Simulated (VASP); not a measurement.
```
SnS2
1.0
    1.85360    -3.21052     0.00000
    1.85360     3.21052     0.00000
    0.00000     0.00000     6.30634
Sn S
1 2
Direct
  0.00000   0.00000   0.00000
  0.33333   0.66667   0.23420
  0.66667   0.33333   0.76580
```

Level of theory: r2SCAN meta-GGA, VASP's PBE PAW potentials (set 64) (plane waves; VASP). Run with 520 eV cut-off, 7×7×4 Γ-centred mesh, Gaussian smearing of 0.050 eV, potentials Sn_d S.

Q: The ions and cell shape at fixed volume are relaxed. Which structure does the run end with?

A: 
```
SnS2
1.0
    1.83848    -3.18434     0.00000
    1.83848     3.18434     0.00000
    0.00000     0.00000     6.41049
Sn S
1 2
Cartesian
  0.00000   0.00000   0.00000
  1.83848   1.06145   1.46185
  1.83848  -1.06145   4.94864
```
Space group P-3m1 (164), at a tolerance of 0.03 Å.

Q: How much energy does the relaxation gain?

A: The energy (σ→0) changes by -4.1 meV/atom, in 5 ionic steps.

| step | E(σ→0) (eV) | max force (eV/Å) | pressure (GPa) | volume (Å³) |
|---|---|---|---|---|
| 1 | -42.2183 | 0.287 | -2.10 | 75.06 |
| 2 | -42.2246 | 0.147 | -1.53 | 75.06 |
| 3 | -42.2273 | 0.017 | -0.86 | 75.06 |
| 4 | -42.2300 | 0.006 | -0.55 | 75.06 |
| 5 | -42.2307 | 0.003 | -0.29 | 75.06 |

The compound is SnS2 in the 1T layered structure. This cell is one point of a volume scan, at 1.03 of the reference volume. Symmetry was kept, so distortions that lower it aren't found.
